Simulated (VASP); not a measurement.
Level of theory: rev-vdW-DF2, VASP's PBE PAW potentials (set 64) (plane waves; VASP 6.6.1).

A VASP calculation is set up with these files.

**INCAR**
```
! general
SYSTEM    =  NbN
PREC      =  Accurate
ENCUT     =  520
LREAL     =  .FALSE.   ! projection in real space or not
LASPH     =  .TRUE.

! electronic loop
EDIFF     =  1E-7   ! SCF stop (eV)
NELM      =  100
ALGO      =  Normal   ! blocked Davidson
LMAXMIX   =  4   ! l cut-off of mixed one-centre charges

! smearing
ISMEAR    =  1   ! Methfessel-Paxton
SIGMA     =  0.1   ! width (eV)

! functional
GGA       =  MK
LUSE_VDW  =  .TRUE.
AGGAC     =  0.0
PARAM1    =  0.1234568
PARAM2    =  0.7114
ZAB_VDW   =  -1.8867

! ions
ISIF      =  2   ! forces and stress, cell fixed

! output
LWAVE     =  .FALSE.
LCHARG    =  .FALSE.
```

File KPOINTS:
```
kpoints
0
G
14 14 14
0 0 0
```

POSCAR:
```
NbN
1.0
  0.0000000000   2.2239237975   2.2239237975
  2.2239237975   0.0000000000   2.2239237975
  2.2239237975   2.2239237975   0.0000000000
Nb N
1 1
direct
  0.0000000000   0.0000000000   0.0000000000
  0.5000000000   0.5000000000   0.5000000000
```

POTCAR, in this order: Nb_sv N (PBE.64 set). Program: vasp_std.

What VASP printed:

File OSZICAR:
```
       N       E                     dE             d eps       ncg     rms          rms(c)
DAV:   1     0.171044088300E+03    0.17104E+03   -0.10450E+04  2712   0.145E+03
DAV:   2    -0.103643501246E+02   -0.18141E+03   -0.17544E+03  3204   0.499E+02
DAV:   3    -0.200976595661E+02   -0.97333E+01   -0.92625E+01  3783   0.975E+01
DAV:   4    -0.207121889479E+02   -0.61453E+00   -0.61070E+00  4141   0.246E+01
DAV:   5    -0.207334011529E+02   -0.21212E-01   -0.21183E-01  3931   0.351E+00    0.125E+01
DAV:   6    -0.174124175092E+02    0.33210E+01   -0.16597E+01  4302   0.383E+01    0.465E+00
DAV:   7    -0.172295453598E+02    0.18287E+00   -0.99199E-01  4047   0.109E+01    0.264E+00
DAV:   8    -0.172134607703E+02    0.16085E-01   -0.19356E-01  3740   0.481E+00    0.834E-01
DAV:   9    -0.172097198967E+02    0.37409E-02   -0.33290E-02  3782   0.200E+00    0.449E-01
DAV:  10    -0.172097829515E+02   -0.63055E-04   -0.19764E-03  4049   0.564E-01    0.156E-01
DAV:  11    -0.172096810795E+02    0.10187E-03   -0.72562E-04  3668   0.280E-01    0.422E-02
DAV:  12    -0.172096785107E+02    0.25688E-05   -0.47858E-05  3472   0.782E-02    0.721E-03
DAV:  13    -0.172096784724E+02    0.38277E-07   -0.39524E-06  4282   0.257E-02    0.636E-03
DAV:  14    -0.172096786016E+02   -0.12923E-06   -0.28733E-07  2656   0.694E-03    0.733E-04
DAV:  15    -0.172096786232E+02   -0.21566E-07   -0.30772E-08  1722   0.295E-03
   1 F= -.17209679E+02 E0= -.17209479E+02  d E =-.597903E-03
```

File OUTCAR:
```
------------------------ aborting loop because EDIFF is reached ----------------------------------------
  FORCE on cell =-STRESS in cart. coord.  units (eV):
  Direction    XX          YY          ZZ          XY          YZ          ZX
  --------------------------------------------------------------------------------------
  Total       -1.1976257     -1.1976257     -1.1976257      0.0000000      0.0000000     -0.0000000
  in kB      -87.2252030    -87.2252030    -87.2252030      0.0000000      0.0000000     -0.0000000
  external PRESSURE =     -87.2252030 kB  Pullay stress =       0.0000000 kB
  volume of cell :       22.00
      direct lattice vectors                 reciprocal lattice vectors
     0.000000000  2.223923797  2.223923797    -0.224827847  0.224827847  0.224827847
     2.223923797  0.000000000  2.223923797     0.224827847 -0.224827847  0.224827847
     2.223923797  2.223923797  0.000000000     0.224827847  0.224827847 -0.224827847
  FREE ENERGIE OF THE ION-ELECTRON SYSTEM (eV)
  ---------------------------------------------------
  free  energy   TOTEN  =       -17.2096786232 eV

  energy  without entropy=      -17.2090807204  energy(sigma->0) =      -17.20947932
```
(Selected blocks of OUTCAR.)

The compound is NbN in the rock salt structure, the cubic δ form, which competes with hexagonal ones. This cell is one point of a volume scan, at 1.03 of the reference volume. VASP warned that the highest band is occupied, so more bands are needed.
